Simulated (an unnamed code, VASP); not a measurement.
# Cross-check of SnSe2 between VASP and the unnamed code, part 2 of 2

One calculation is typed for both programs; each brings its own data sets. How far apart do they land? Of the first pair: The structure shown is the start of the unnamed-code relaxation below; VASP solves that cell, so the two are compared at the walk's first step.

VASP 6.6.1 and the unnamed code.

So far: Set-up; the unnamed code: relaxation, r2SCAN with D3(BJ); VASP: single point, r2SCAN with D3(BJ), start cell, pair 1.

### 3. VASP: single point, r2SCAN with D3(BJ), start cell, pair 1 (continued)

Level of this step: r2SCAN with D3(BJ); plane waves and PAW (Se, Sn_d) (VASP).

Numbers of over 12 decimals in the logs are rounded to 6 here.

From OUTCAR (step 3):

```text
ion  position               nearest neighbor table
   1  0.333  0.667  0.000-   3 2.65   3 2.65   3 2.65
   2  0.667  0.333  0.518-   3 2.65   3 2.65   3 2.65
   3  0.000  0.000  0.259-   1 2.65   2 2.65   1 2.65   2 2.65   1 2.65   2 2.65

  LATTYP: Found a hexagonal cell.
 ALAT       =     3.6800000000
 C/A-ratio  =     1.6684782609

 Subroutine GETGRP returns: Found 12 space group operations
 (whereof  6 operations were pure point group operations)

The static configuration has the point symmetry C_3v.
 The point group associated with its full space group is D_3d.

 Found     35 irreducible k-points:

   k-points           NKPTS =     35   k-points in BZ     NKDIM =     35   number of bands    NBANDS=     19

   dimension x,y,z NGX =    28 NGY =   28 NGZ =   42
   dimension x,y,z NGXF=    56 NGYF=   56 NGZF=   84

   ENCUT  =  440.0 eV  32.34 Ry    5.69 a.u.   6.29  6.29 10.50*2*pi/ulx,y,z

   NELECT =      26.0000    total number of electrons

 k-points in reciprocal lattice and weights: Automatic mesh
   0.00000000  0.00000000  0.00000000       0.004
   0.12500000  0.00000000  0.00000000       0.023
   0.25000000  0.00000000  0.00000000       0.023
   0.37500000  0.00000000  0.00000000       0.023
   0.50000000  0.00000000  0.00000000       0.012
   0.12500000  0.12500000  0.00000000       0.023
   0.25000000  0.12500000  0.00000000       0.047
   0.37500000  0.12500000  0.00000000       0.047
   0.25000000  0.25000000  0.00000000       0.023
[...]
0.25000000  0.25000000  0.50000000       0.023
   0.37500000  0.25000000  0.50000000       0.023

 average (electrostatic) potential at core
       1 -57.1022       2 -57.1022       3-107.6447

 E-fermi :   5.2193

 k-point     1 :       0.0000    0.0000    0.0000
  band No.  band energies     occupation
    ...
      9       4.2130      2.00000
     10       4.2130      2.00000
     11       4.3518      2.00000
     12       4.4893      2.00000
     13       4.4893      2.00000
     14       6.6448      0.00000
     15       8.6150      0.00000
     16      10.0707      0.00000
     17      10.0707      0.00000
     18      13.1389      0.00000
    ...

 k-point     2 :       0.1250    0.0000    0.0000
  band No.  band energies     occupation
    ...
      9       2.6466      2.00000
     10       3.5836      2.00000
     11       3.5890      2.00000
     12       4.4723      2.00000
     13       4.7150      2.00000
     14       7.5672      0.00000
     15       9.1968      0.00000
     16       9.9277      0.00000
     17      10.3665      0.00000
     18      12.9657      0.00000
    ...

 k-point     3 :       0.2500    0.0000    0.0000
  band No.  band energies     occupation
    ...
      9       0.8110      2.00000
     10       2.1263      2.00000
     11       2.7950      2.00000
     12       4.2541      2.00000
     13       4.6543      2.00000
     14       7.2010      0.00000
     15       9.3508      0.00000
     16      10.6868      0.00000
     17      10.9429      0.00000
     18      11.7067      0.00000
    ...

 Edisp (eV)   -0.54610

  Total       3.40564     3.40564     1.63019    -0.00000     0.00000     0.00000
  in kB      75.77306    75.77304    36.27060    -0.00000     0.00000     0.00000
  external pressure =       62.61 kB  Pullay stress =        0.00 kB

  energy-cutoff  :      440.00
  volume of cell :       72.01
      direct lattice vectors                 reciprocal lattice vectors
     3.680000000  0.000000000  0.000000000     0.271739130  0.156888684  0.000000000
    -1.840000000  3.186973000  0.000000000     0.000000000  0.313777368  0.000000000
     0.000000000  0.000000000  6.140000000     0.000000000  0.000000000  0.162866450

 POSITION                                       TOTAL-FORCE (eV/Angst)
 -----------------------------------------------------------------------------------
     -0.00000      2.12465      0.00000         0.000000      0.000000     -0.288413
      1.84000      1.06232      3.18000        -0.000000     -0.000000      0.288413
      0.00000      0.00000      1.59000        -0.000000      0.000000      0.000000
 -----------------------------------------------------------------------------------
    total drift:                                0.000000      0.000000     -0.000528

  FREE ENERGIE OF THE ION-ELECTRON SYSTEM (eV)
  ---------------------------------------------------
  free  energy   TOTEN  =       -54.9913460715 eV

  energy  without entropy=      -54.9913460715  energy(sigma->0) =      -54.99134607

 total charge
# of ion       s       p       d       tot
------------------------------------------
    1        1.482   2.396   0.034   3.913
    2        1.482   2.396   0.034   3.913
    3        1.014   1.127  10.141  12.282
--------------------------------------------------
tot          3.978   5.919  10.210  20.107

[... 3 further parts left out ...]
```

The run ends at a pressure of 6.26 GPa, with forces up to 0.29 eV/Å.

### 4. Side by side

Known differences besides the potentials themselves: VASP keeps PBE cores, the unnamed code makes them for the functional; fixed occupations in the unnamed code, narrow Gaussian smearing in VASP; the data sets hold 46 valence electrons in the unnamed code (on its default PAW (the set named soft_2) files) and 26 in VASP; the cutoff is 500 eV in the unnamed code and 440 eV in VASP. Total energies have different zeros and are not compared.

Forces (eV/Å; atoms numbered as in POSCAR):

```tsv
atom	unnamed code x, y, z	VASP x, y, z
Se1	0.000, 0.000, -0.270	0.000, 0.000, -0.288
Se2	0.000, 0.000, 0.270	0.000, 0.000, 0.288
Sn3	0.000, 0.000, 0.000	0.000, 0.000, 0.000
```

The forces differ by 8.5 meV/Å r.m.s., which is 6.3 % of the r.m.s. force of 0.136 eV/Å (both taken over all components).

### 5. The unnamed code: relaxation, r2SCAN with D3(BJ)

This run makes the geometry at which the two programs are then compared. The cell compared in this pair holds 75.08 Å³, against 72.01 Å³ for the pair before.

The structure compared here is the end of the unnamed-code relaxation.

This is the run of step 2 again, met here at its other cell.

### 6. VASP: single point, r2SCAN with D3(BJ), cell relaxed in part, pair 2

The same cell, functional and mesh now go to VASP, with its own data sets.

INCAR

```
SYSTEM = SnSe2
PREC = Accurate
ENCUT = 550
EDIFF = 1E-06
NELM = 120
ISMEAR = 0
SIGMA = 0.01
LREAL = .FALSE.
ALGO = Normal
METAGGA = R2SCAN
IVDW = 12
VDW_S6 = 1
VDW_S8 = 0.78981345
VDW_A1 = 0.49484001
VDW_A2 = 5.73083694
LASPH = .TRUE.
NBANDS = 19
LORBIT = 11
LWAVE = .FALSE.
LCHARG = .FALSE.
ISIF = 2
GGA_COMPAT = .FALSE.
EFERMI = MIDGAP
LMIXTAU = .TRUE.
KPAR = 2
```

POSCAR

```
SnSe2
1.0
    3.6800000000      0.0000000000      0.0000000000
   -1.8400000000      3.1869734859      0.0000000000
    0.0000000000      0.0000000000      6.4018285107
Se Sn
2 1
Direct
    0.3333333333      0.6666666667      0.0058584933
    0.6666666667      0.3333333333      0.5120568161
    0.0000000000      0.0000000000      0.2589576547
```

KPOINTS

```
Automatic mesh
0
Gamma
8 8 4
0 0 0
```

PAW data sets: Se and Sn_d (PBE family, release 64).

Command:

```
mpirun -np 2 vasp_std
```

What it wrote:

```text
[banner, memory and clock lines left out]
running    2 mpi-ranks, on    1 nodes
[...]
[... a notice as in an earlier step ...]

 LDA part: xc-table for (None), standard interpolation
 POSCAR, INCAR and KPOINTS ok, starting setup
[...]
entering main loop
       N       E                     dE             d eps       ncg     rms          rms(c)
DAV:   1     0.170161434796E+03    0.17016E+03   -0.13363E+04  1350   0.171E+03
DAV:   2    -0.335196363743E+02   -0.20368E+03   -0.19738E+03  1370   0.412E+02
DAV:   3    -0.580572681307E+02   -0.24538E+02   -0.23961E+02  1644   0.126E+02
DAV:   4    -0.588695362293E+02   -0.81227E+00   -0.81031E+00  1572   0.237E+01
[...]
DAV:  20    -0.544939852520E+02    0.23817E-05   -0.44146E-06  1492   0.148E-02    0.150E-02
DAV:  21    -0.544939841490E+02    0.11030E-05   -0.16940E-06   779   0.139E-02    0.360E-03
DAV:  22    -0.544939850080E+02   -0.85897E-06   -0.58285E-07   689   0.608E-03
   1 F= -.55016565E+02 E0= -.55016565E+02  d E =0.000000E+00
```

From OUTCAR (step 6):

```text
 Edisp (eV)   -0.52258

  Total       2.80510     2.80510     0.03030     0.00000     0.00000     0.00000
  in kB      59.85887    59.85887     0.64660     0.00000     0.00000     0.00000
  external pressure =       40.12 kB  Pullay stress =        0.00 kB

 POSITION                                       TOTAL-FORCE (eV/Angst)
 -----------------------------------------------------------------------------------
     -0.00000      2.12465      0.03751        -0.000000      0.000000     -0.012463
      1.84000      1.06232      3.27810         0.000000     -0.000000      0.012463
      0.00000      0.00000      1.65780         0.000000     -0.000000     -0.000000
 -----------------------------------------------------------------------------------
    total drift:                               -0.000000     -0.000000     -0.000023

  FREE ENERGIE OF THE ION-ELECTRON SYSTEM (eV)
  ---------------------------------------------------
  free  energy   TOTEN  =       -55.0165645936 eV

  energy  without entropy=      -55.0165645936  energy(sigma->0) =      -55.01656459

[... 1 part as in an earlier step ...]

[... 2 further parts left out ...]
[key lines of the parts left out:]
E-fermi :   4.7167
```

The run ends at a pressure of 4.01 GPa, with forces up to 0.012 eV/Å.

### 7. Comparison

What differs besides the data sets and the points named for the pairs above, as far as they apply: the data sets hold 46 valence electrons in the unnamed code (on its default PAW (the set named soft_2) files) and 26 in VASP; the cutoff is 500 eV in the unnamed code and 550 eV in VASP; the unnamed code's pressure holds a Pulay correction, VASP's none. Total energies have different zeros and are not compared.

Both answers:

```tsv
quantity	unnamed code	VASP	difference
pressure (GPa)	3.93	4.01	-0.08
gap on the k mesh (eV)	0.738	0.742	-0.004
```

The largest component of a force difference here is 17 meV/Å. A gap on the mesh is an upper bound, since the band edges may lie between its points.

### 8. Results

```json
{"r.m.s. force difference (single point, r2SCAN with D3(BJ), start cell, pair 1)": "8.5 meV/Å", "difference in gap on the k mesh (single point, r2SCAN with D3(BJ), cell relaxed in part, pair 2)": "-0.0036 eV", "r.m.s. force difference (single point, r2SCAN with D3(BJ), cell relaxed in part, pair 2)": "8.0 meV/Å"}
```

**Reading.** The r.m.s. force difference is 8.5 meV/Å (single point, r2SCAN with D3(BJ), start cell, pair 1), within the 12 meV/Å picked in this series as the mark of a large difference. The data sets hold unlike numbers of valence electrons (46 in the unnamed code and 26 in VASP), so part of the differences may come from the potentials. How closely two codes agree says nothing of how well the functional describes the real material.

[Lines on the potential files, build, host, timing and source positions are cut from VASP's logs without a mark.]

[Logs are printed without paths, hosts, clocks, repeated set-up lines and the standing remarks that a program may print on its own settings, such as how far it seeks lower states.]

[Hosts, paths, dates, database ids (printed as entryN), source tags and the programs' standing remarks are cut or masked in the printed files.]

[VASP runs that did not converge can be left out without a line of their own.]
